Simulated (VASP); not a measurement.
Calculation: PBE GGA, VASP's PBE PAW potentials (set 64) (plane waves; VASP).

The input files of a VASP run:

### INCAR
```
SYSTEM = SiC
PREC = Normal
ENCUT = 500
EDIFF = 1E-8
NELM = 1
ALGO = Exact
LREAL = .FALSE.
LASPH = .TRUE.
ISMEAR = 0
SIGMA = 0.01
GGA = PE
LWAVE = .TRUE.
LCHARG = .FALSE.
NBANDS = 544
LOPTICS = .TRUE.
```

**KPOINTS**
```
Automatic mesh
0
G
6 6 6
0 0 0
```

File POSCAR:
```
SiC
1
    0.0000000000     2.1800000000     2.1800000000
    2.1800000000     0.0000000000     2.1800000000
    2.1800000000     2.1800000000     0.0000000000
Si C
1 1
Direct
  0.0000000000   0.0000000000   0.0000000000
  0.2500000000   0.2500000000   0.2500000000
```

POTCAR, in this order: Si_GW C_GW_new (PBE.64 set). Program: vasp_std. Read from the step before: WAVECAR.

Output

**OSZICAR**
```
       N       E                     dE             d eps       ncg     rms          rms(c)
DIA:   1    -0.150352066155E+02   -0.15035E+02    0.00000E+00     0   0.000E+00
   1 F= -.15035207E+02 E0= -.15035207E+02  d E =0.000000E+00
 imaginary and real dielectric function
```

### OUTCAR
```


 plasma frequency squared (from intraband transitions) (eV^2)
  --------------------------------------------------------------------------------------
       0.000       0.000       0.000
       0.000       0.000       0.000
       0.000       0.000       0.000

 plasma frequency squared (from interband transitions, int dw w eps(2)(w)) (eV^2)
  --------------------------------------------------------------------------------------
     552.364       0.000       0.000       0.000      -0.000      -0.000
       0.000      -0.000     552.364       0.000       0.000       0.000
      -0.000       0.000       0.000      -0.000     552.364       0.000
```
(Selected blocks of OUTCAR.)

**OUTCAR**
```
 val. band max:        8.5636435605   @ k =   0.0000   0.0000   0.0000

 cond. band min:       9.9115170165   @ k =   0.5000   0.5000   0.0000



 k-point     1 :       0.0000    0.0000    0.0000
  band No.  band energies     occupation
      1      -6.8377      2.00000
      2       8.5636      2.00000
      3       8.5636      2.00000
      4       8.5636      2.00000
      5      14.7811      0.00000
      6      15.8461      0.00000
      7      15.8461      0.00000
      8      15.8461      0.00000
      9      23.0383      0.00000
     10      23.0383      0.00000
     11      24.9984      0.00000
     12      25.8120      0.00000
     13      25.8120      0.00000
     14      25.8120      0.00000
     15      32.0504      0.00000
     16      42.1566      0.00000
     17      42.1566      0.00000
     18      42.1566      0.00000
     19      50.0403      0.00000
     20      50.0403      0.00000
     21      50.0403      0.00000
     22      51.3104      0.00000
     23      51.3104      0.00000
     24      55.9130      0.00000
     25      55.9130      0.00000
     26      55.9130      0.00000
     27      68.0376      0.00000
     28      68.4938      0.00000
     29      68.4938      0.00000
     30      68.4938      0.00000
     31      70.6851      0.00000
     32      70.6851      0.00000
     33      71.0966      0.00000
     34      71.0966      0.00000
     35      71.0966      0.00000
     36      77.8705      0.00000
     37      77.8705      0.00000
     38      78.1737      0.00000
     39      79.1183      0.00000
     40      79.1183      0.00000
     41      79.1183      0.00000
     42      80.4958      0.00000
     43      80.4958      0.00000
     44      80.4958      0.00000
     45      81.5964      0.00000
     46      81.5964      0.00000
     47      81.5964      0.00000
     48      81.6594      0.00000
     49      81.6594      0.00000
     50      81.6594      0.00000
     51      87.2553      0.00000
     52      87.2553      0.00000
...
```

This step diagonalises the Hamiltonian once, starting from the orbitals of the step before, to obtain the many empty bands. It does not iterate to self-consistency itself.

The compound is SiC in the zinc blende structure. The cell was not relaxed at this level.
